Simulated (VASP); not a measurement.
These are PBE GGA, VASP's PBE PAW potentials (set 64) (plane waves; VASP) values and carry that method's errors.

VASP ran on this input.

INCAR:
```
! general
SYSTEM  = Li2Se
PREC    = Accurate
ENCUT   = 520
LREAL   = .False.
LASPH   = .True.
ICHARG  = 11

! electronic loop
EDIFF   = 1E-7
NELM    = 100
ALGO    = Normal
LMAXMIX = 4

! smearing
ISMEAR  = 0
SIGMA   = 0.05

! functional
GGA     = PE

! output
LWAVE   = .False.
LCHARG  = .False.
LORBIT  = 11
```

File POSCAR:
```
Li2Se
1.0
  0.0000000000   3.0014893285   3.0014893285
  3.0014893285   0.0000000000   3.0014893285
  3.0014893285   3.0014893285   0.0000000000
Li Se
2 1
Direct
  0.2500000000   0.2500000000   0.2500000000
  0.7500000000   0.7500000000   0.7500000000
  1.0000000000   1.0000000000   1.0000000000
```

File KPOINTS:
```
k-points along high-symmetry lines
15
Line-mode
Reciprocal
  0.000000   0.000000   0.000000 ! GAMMA
  0.500000   0.000000   0.500000 ! X

  0.500000   0.000000   0.500000 ! X
  0.625000   0.250000   0.625000 ! U

  0.375000   0.375000   0.750000 ! K
  0.000000   0.000000   0.000000 ! GAMMA

  0.000000   0.000000   0.000000 ! GAMMA
  0.500000   0.500000   0.500000 ! L

  0.500000   0.500000   0.500000 ! L
  0.500000   0.250000   0.750000 ! W

  0.500000   0.250000   0.750000 ! W
  0.500000   0.000000   0.500000 ! X
```

POTCAR, in this order: Li_sv Se (PBE.64 set). Program: vasp_std. Read from the step before: CHGCAR.

Output

**OUTCAR**
```
 ion  position               nearest neighbor table
   1  0.250  0.250  0.250-   3 2.60   3 2.60   3 2.60   3 2.60
   2  0.750  0.750  0.750-   3 2.60   3 2.60   3 2.60   3 2.60
   3  0.000  0.000  0.000-   2 2.60   2 2.60   2 2.60   1 2.60   2 2.60   1 2.60   1 2.60   1 2.60
  LATTYP: Found a face centered cubic cell.
 ALAT       =     6.0029786570
 Subroutine PRICEL returns:
 Original cell was already a primitive cell.
 Subroutine GETGRP returns: Found 48 space group operations
The static configuration has the point symmetry O_h .
The dynamic configuration has the point symmetry O_h .
 Subroutine INISYM returns: Found 48 space group operations
   k-points           NKPTS =     90   k-points in BZ     NKDIM =     90   number of bands    NBANDS=     10
   number of dos      NEDOS =    301   number of ions     NIONS =      3
   total plane-waves  NPLWV =  32768
   dimension x,y,z NGX =    32 NGY =   32 NGZ =   32
   dimension x,y,z NGXF=    64 NGYF=   64 NGZF=   64
   ions per type =               2   1
   PREC   = accura    normal or accurate (medium, high low for compatibility)
   ISTART =      0    job   : 0-new  1-cont  2-samecut
   ICHARG =     11    charge: 1-file 2-atom 10-const
   ISPIN  =      1    spin polarized calculation?
   LNONCOLLINEAR =      F non collinear calculations
   LSORBIT =      F    spin-orbit coupling
   INIWAV =      1    electr: 0-lowe 1-rand  2-diag
...
```

OSZICAR:
```
       N       E                     dE             d eps       ncg     rms          rms(c)
DAV:   1     0.362775247739E+02    0.36278E+02   -0.57998E+03  1800   0.117E+03
DAV:   2    -0.465570197127E+01   -0.40933E+02   -0.38747E+02  2212   0.184E+02
DAV:   3    -0.102577054025E+02   -0.56020E+01   -0.55874E+01  3248   0.529E+01
DAV:   4    -0.105024360234E+02   -0.24473E+00   -0.24463E+00  2482   0.116E+01
DAV:   5    -0.105074615760E+02   -0.50256E-02   -0.50253E-02  2764   0.155E+00
DAV:   6    -0.105075288502E+02   -0.67274E-04   -0.67274E-04  2484   0.158E-01
DAV:   7    -0.105075307820E+02   -0.19318E-05   -0.19318E-05  2922   0.201E-02
DAV:   8    -0.105075308332E+02   -0.51127E-07   -0.51109E-07  2502   0.249E-03
   1 F= -.10507531E+02 E0= -.10507531E+02  d E =-.927779E-17
```

OUTCAR:
```
 val. band max:        1.0027333292   @ k =   0.0000   0.0000   0.0000

 cond. band min:       3.9754213847   @ k =   0.5000   0.0000   0.5000



 k-point     1 :       0.0000    0.0000    0.0000
  band No.  band energies     occupation
      1     -43.7167      2.00000
      2     -43.6927      2.00000
      3     -10.3872      2.00000
      4       1.0027      2.00000
      5       1.0027      2.00000
      6       1.0027      2.00000
      7       4.3962      0.00000
      8       6.6218      0.00000
      9       6.6218      0.00000
     10       6.6218      0.00000

 k-point     2 :       0.0357    0.0000    0.0357
  band No.  band energies     occupation
      1     -43.7166      2.00000
      2     -43.6928      2.00000
      3     -10.3817      2.00000
      4       0.9455      2.00000
      5       0.9771      2.00000
      6       0.9771      2.00000
      7       4.4666      0.00000
      8       6.6287      0.00000
      9       6.6663      0.00000
     10       6.6664      0.00000

 k-point     3 :       0.0714    0.0000    0.0714
  band No.  band energies     occupation
      1     -43.7163      2.00000
      2     -43.6930      2.00000
      3     -10.3656      2.00000
      4       0.7896      2.00000
      5       0.9035      2.00000
      6       0.9035      2.00000
      7       4.6567      0.00000
      8       6.6492      0.00000
      9       6.7966      0.00000
     10       6.7966      0.00000

 k-point     4 :       0.1071    0.0000    0.1071
  band No.  band energies     occupation
      1     -43.7158      2.00000
      2     -43.6935      2.00000
      3     -10.3393      2.00000
      4       0.5690      2.00000
      5       0.7905      2.00000
      6       0.7905      2.00000
      7       4.9145      0.00000
      8       6.6822      0.00000
      9       7.0035      0.00000
     10       7.0035      0.00000

 k-point     5 :       0.1429    0.0000    0.1429
  band No.  band energies     occupation
...
```

The density is held fixed in this step, so its total energy and stress have no physical meaning.

The compound is Li2Se in the antifluorite structure. It was relaxed first.
